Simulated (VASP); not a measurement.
# GaF (F-43m) in VASP: notebook, part 2 of 2

VASP 6.6.1. Earlier steps stand in the parts before.

## Step 3: Relaxation of cell and atoms, PBE

INCAR reads:

```
PREC = Accurate
ENCUT = 680
EDIFF = 1E-6
ISMEAR = -1
SIGMA = 0.05
LREAL = False
LASPH = True
NELM = 100
ALGO = Normal
ISIF = 3
LWAVE = False
LCHARG = False
GGA = PE
IBRION = 2
NSW = 60
EDIFFG = -0.01
```

KPOINTS reads:

```
Automatic mesh
0
Gamma
  9 9 9
```

POSCAR reads:

```
GaF
1.0
    0.0000000000      2.5769602800      2.5769602800
    2.5769602800      0.0000000000      2.5769602800
    2.5769602800      2.5769602800      0.0000000000
Ga F
1 1
Direct
    0.2500000000      0.2500000000      0.2500000000
    0.0000000000      0.0000000000      0.0000000000
```

Potentials or basis: VASP PAW PBE potentials, release 64 (Ga_d_GW, F_GW).

On the command line:

```bash
cat potpaw_PBE.64/Ga_d_GW/POTCAR potpaw_PBE.64/F_GW/POTCAR > POTCAR
mpirun -np 1 vasp_std > vasp.out
```

OUTCAR:

```text
PREC = Accurate
   ENCUT = 680
   EDIFF = 1E-6
   ISMEAR = -1
   LREAL = False
   LASPH = True
   NELM = 100
   ISIF = 3
   GGA = PE
   IBRION = 2
   NSW = 60
   EDIFFG = -0.01

 ion  position               nearest neighbor table
   1  0.250  0.250  0.250-   2 2.23   2 2.23   2 2.23   2 2.23
   2  0.000  0.000  0.000-   1 2.23   1 2.23   1 2.23   1 2.23

  LATTYP: Found a face centered cubic cell.
 ALAT       =     5.1539205600

  Lattice vectors:

 A1 = (   0.0000000000,   2.5769602800,   2.5769602800)
 A2 = (   2.5769602800,   0.0000000000,   2.5769602800)
 A3 = (   2.5769602800,   2.5769602800,   0.0000000000)

Analysis of symmetry for initial positions (statically):
=====================================================================
 Subroutine PRICEL returns:
 Original cell was already a primitive cell.

 Routine SETGRP: Setting up the symmetry group for a
 face centered cubic supercell.

 Subroutine GETGRP returns: Found 24 space group operations
 (whereof 24 operations were pure point group operations)
 out of a pool of 48 trial point group operations.

The static configuration has the point symmetry T_d .

Analysis of symmetry for dynamics (positions and initial velocities):
=====================================================================
 Subroutine PRICEL returns:
 Original cell was already a primitive cell.

 Routine SETGRP: Setting up the symmetry group for a
 face centered cubic supercell.

 Subroutine GETGRP returns: Found 24 space group operations
[... 265 lines left out ...]
  ext. energy  EPLUGINS =         0.00000000
  ---------------------------------------------------
  free energy    TOTEN  =        -7.50228542 eV

  energy without entropy =       -7.50228542  energy(sigma->0) =       -7.50228542

 E-fermi :   1.4415     XC(G=0):  -8.1928

 val. band max:        0.2968822718   @ k =  -0.4444   0.4444   0.0000
 cond. band min:       2.6095382951   @ k =   0.4444   0.4444   0.0000
 fundamental gap:      2.3126560232
 Fermi energy:         1.4415120425

 k-point     1 :       0.0000    0.0000    0.0000
  band No.  band energies     occupation
      1     -21.7081      2.00000
      2     -13.2226      2.00000
      3     -13.2226      2.00000
      4     -13.2226      2.00000
      5     -13.1974      2.00000
      6     -13.1974      2.00000
      7      -3.7397      2.00000
      8      -3.1394      2.00000
      9      -3.1394      2.00000
     10      -3.1394      2.00000
     11       6.8652      0.00000
     12       6.8652      0.00000
     13       6.8652      0.00000
     14      10.3787      0.00000
[... 377 lines left out ...]
      1     -21.6468      2.00000
      2     -13.2124      2.00000
      3     -13.1905      2.00000
      4     -13.1905      2.00000
      5     -13.1877      2.00000
      6     -13.1812      2.00000
      7      -4.9635      2.00000
      8      -3.5518      2.00000
      9      -3.5518      2.00000
     10       0.1613      2.00000
     11       2.6095      0.00000
     12       6.4473      0.00000
     13       6.4473      0.00000
     14       7.9386      0.00000

 [... further k-points ...]

------------------------ aborting loop because EDIFF is reached ----------------------------------------

  FORCE on cell =-STRESS in cart. coord.  units (eV):
  Direction    XX          YY          ZZ          XY          YZ          ZX
  --------------------------------------------------------------------------------------
  -------------------------------------------------------------------------------------
  Total       -0.0075168     -0.0075168     -0.0075168     -0.0000000     -0.0000000      0.0000000
  in kB       -0.2686687     -0.2686687     -0.2686687     -0.0000000     -0.0000000      0.0000000
  external PRESSURE =      -0.2686687 kB  Pullay stress =       0.0000000 kB
[... 17 lines left out ...]
  FREE ENERGIE OF THE ION-ELECTRON SYSTEM (eV)
  ---------------------------------------------------
  free  energy   TOTEN  =        -7.5022854154 eV

  energy  without entropy=       -7.5022854154  energy(sigma->0) =       -7.50228542

 reached required accuracy - stopping structural energy minimisation
```

OSZICAR:

```text
N       E                     dE             d eps       ncg     rms          rms(c)
DAV:   1     0.190166098477E+03    0.19017E+03   -0.12797E+04   986   0.265E+03
DAV:   2     0.145620235589E+02   -0.17560E+03   -0.16789E+03  1108   0.500E+02
DAV:   3    -0.737064499562E+01   -0.21933E+02   -0.21529E+02  1206   0.164E+02
[... 36 lines left out ...]
DAV:   4    -0.750275493266E+01    0.72791E-02   -0.49618E-03  1360   0.988E-01    0.135E-01
DAV:   5    -0.750225764729E+01    0.49729E-03   -0.10188E-03  1146   0.471E-01    0.342E-02
DAV:   6    -0.750228592479E+01   -0.28278E-04   -0.97562E-05  1112   0.107E-01    0.208E-02
DAV:   7    -0.750228537412E+01    0.55067E-06   -0.25254E-05  1010   0.584E-02    0.368E-03
DAV:   8    -0.750228541541E+01   -0.41284E-07   -0.14118E-06  1078   0.954E-03
   4 F= -.75022854E+01 E0= -.75022854E+01  d E =-.388173E+00
```

CONTCAR:

```text
GaF
   1.00000000000000
     0.0000000000000000    2.8194614014673434    2.8194614014673434
     2.8194614014673434    0.0000000000000000    2.8194614014673434
     2.8194614014673434    2.8194614014673434   -0.0000000000000000
  Ga              F
     1     1
Direct
     0.2500000000000000    0.2500000000000000    0.2500000000000000
     0.0000000000000000    0.0000000000000000    0.0000000000000000

  0.00000000E+00  0.00000000E+00  0.00000000E+00
  0.00000000E+00  0.00000000E+00  0.00000000E+00
```

Wall time 25 s (1 thread of Intel Xeon 6975P-C (Granite Rapids), shared host); peak memory 0.19 GiB.

Results:

```yaml
Free_energy: -7.5023 eV
Relaxed_volume: 22.41 Å³/atom
Relaxed_cell: a = 3.987 Å, b = 3.987 Å, c = 3.987 Å, α = 60.00°, β = 60.00°, γ = 60.00°
Space_group_after_relaxing_to_0.05_Å: F-43m (No. 216)
Energy_gained_by_relaxing: 194.1 meV/atom
Ionic_steps: 4
Pressure_after_relaxing: 0.0 GPa
Band_gap_on_the_k_mesh: 2.31 eV, indirect (least direct gap 2.33 eV)
```

Step by step:
| step | energy change (eV) | largest force (eV/Å) | pressure (GPa) | volume (Å³) |
| --- | --- | --- | --- | --- |
| 1 | 0.0000 | 0.0000 | 14.39 | 34.23 |
| 2 | -0.3735 | 0.0000 | 2.08 | 42.42 |
| 3 | -0.3851 | 0.0000 | -0.90 | 45.98 |
| 4 | -0.3882 | 0.0000 | -0.03 | 44.83 |

Final structure:
```cif
data_structure
_symmetry_space_group_name_H-M 'P 1'
_symmetry_Int_Tables_number 1
_cell_length_a 3.9873
_cell_length_b 3.9873
_cell_length_c 3.9873
_cell_angle_alpha 60.000
_cell_angle_beta 60.000
_cell_angle_gamma 60.000
_cell_volume 44.83
loop_
_atom_site_label
_atom_site_type_symbol
_atom_site_fract_x
_atom_site_fract_y
_atom_site_fract_z
_atom_site_occupancy
Ga1 Ga 0.25000 0.25000 0.25000 1
F1 F 0.00000 0.00000 0.00000 1
```

Caveat: the volume moved by over 15 % at a fixed basis, so the end points are rough; an odd mesh through Γ misses points on the zone boundary, where band edges often lie.

## Step 4: Relaxation of cell and atoms, PBE

INCAR reads:

```
  PREC = Accurate
  ENCUT = 630
  EDIFF = 1E-7
  ISMEAR = -1
  SIGMA = 0.05
  LREAL = F
  LASPH = T
  NELM = 100
  ALGO = Normal
  ISIF = 3
  LWAVE = F
  LCHARG = F
  GGA = PE
  IBRION = 2
  NSW = 60
  EDIFFG = -0.01
```

KPOINTS reads:

```
regular mesh
0
Gamma
  9 9 9
```

POSCAR is that of step 3.

On the command line:

```bash
cat potpaw_PBE.64/Ga_d_GW/POTCAR potpaw_PBE.64/F_GW/POTCAR > POTCAR
mpirun -np 1 vasp_std > vasp.out
```

It took 33 s on 1 thread of Intel Xeon 6975P-C (Granite Rapids), shared host; peak memory 0.18 GiB.

Results (log left out):

- Free energy: -7.4731 eV
- Relaxed volume: 21.95 Å³/atom
- Relaxed cell: a = 3.960 Å, b = 3.960 Å, c = 3.960 Å, α = 60.00°, β = 60.00°, γ = 60.00°
- Space group after relaxing (to 0.05 Å): F-43m (No. 216)
- Energy gained by relaxing: 180.1 meV/atom
- Ionic steps: 4
- Pressure after relaxing: 0.0 GPa
- Band gap on the k mesh: 2.23 eV, indirect (least direct gap 2.24 eV)

The path:
```
step  energy change (eV)  largest force (eV/Å)  pressure (GPa)  volume (Å³)
   1              0.0000                0.0000           14.22        34.23
   2             -0.3529                0.0000            1.52        42.31
   3             -0.3598                0.0000           -0.35        44.29
   4             -0.3603                0.0000           -0.01        43.90
```

Final structure:
```
Ga F
1.0
     0.00000    2.80001    2.80001
     2.80001    0.00000    2.80001
     2.80001    2.80001    0.00000
Ga F
1 1
Cartesian
  1.4000 1.4000 1.4000
  0.0000 0.0000 0.0000
```

Levels at points of the mesh, in eV from the valence-band top:
```
           k point  band 7  band 8  band 9  band 10  band 11  band 12  band 13  band 14
(0.00, 0.00, 0.00)   -4.12   -3.59   -3.59    -3.59     6.59     6.59     6.59    10.17
```

Caveat: the volume moved by over 15 % at a fixed basis, so the end points are rough; an odd mesh through Γ misses points on the zone boundary, where band edges often lie.

## Step 5: Single point, PBE

INCAR reads:

```
PREC = Accurate
ENCUT = 520
EDIFF = 1E-6
ISMEAR = 0
SIGMA = 0.017
LREAL = F
LASPH = T
NELM = 60
ALGO = Fast
ISIF = 2
LWAVE = F
LCHARG = T
GGA = PE
LELF = T
LVHAR = T
```

KPOINTS reads:

```
Automatic mesh
0
Gamma
  9 9 9
```

POSCAR is that of step 4.

Potentials or basis: VASP PAW PBE potentials, release 64 (Ga_d, F).

On the command line:

```bash
cat potpaw_PBE.64/Ga_d/POTCAR potpaw_PBE.64/F/POTCAR > POTCAR
mpirun -np 1 vasp_std > vasp.out
```

Run time: 14 s. Hardware: 1 thread of AMD EPYC 9R14 (Zen 4), shared host; peak memory 0.13 GiB.

It converged, with:

| Property | Result |
| --- | --- |
| Free energy | -7.1138 eV |
| Pressure | 14.5 GPa |
| Band gap on the k mesh | 1.01 eV, direct |

Levels at points of the mesh, in eV from the valence-band top:
```csv
k point,band 6,band 7,band 8,band 9,band 10,band 11,band 12,band 13,band 14
"(0.00, 0.00, 0.00)",-14.39,-5.57,-5.57,-5.57,-5.38,6.68,6.68,6.68,11.26
```

Caveat: an odd mesh through Γ misses points on the zone boundary, where band edges often lie.

## Step 6: Overview

| task | potentials or basis | cell | cutoff (eV) | smearing | gap on the mesh (eV) | pressure (GPa) | relaxed volume (Å³/atom) |
| --- | --- | --- | --- | --- | --- | --- | --- |
| relaxation of cell and atoms | VASP PAW PBE potentials, release 64 (Ga_d, F) | relaxed | 600 | fermi-dirac 0.05 eV | 2.38 | 0.0 | 22.83 |
| relaxation of cell and atoms | VASP PAW PBE potentials, release 64 (Ga_d_GW, F_GW) | relaxed | 680 | fermi-dirac 0.05 eV | 2.31 | 0.0 | 22.41 |
| relaxation of cell and atoms | VASP PAW PBE potentials, release 64 (Ga_d_GW, F_GW) | relaxed | 630 | fermi-dirac 0.05 eV | 2.23 | 0.0 | 21.95 |
| single point | VASP PAW PBE potentials, release 64 (Ga_d, F) | as given | 520 | gaussian 0.017 eV | 1.01 | 14.5 | - |

Alike in all rows: level PBE; no spin polarisation; k mesh 9 × 9 × 9.

Caveats: an odd mesh through Γ misses points on the zone boundary, where band edges often lie; the volume moved by over 15 % at a fixed basis, so the end points are rough (some runs).

Absolute energies hang on the potentials; compare differences alone.
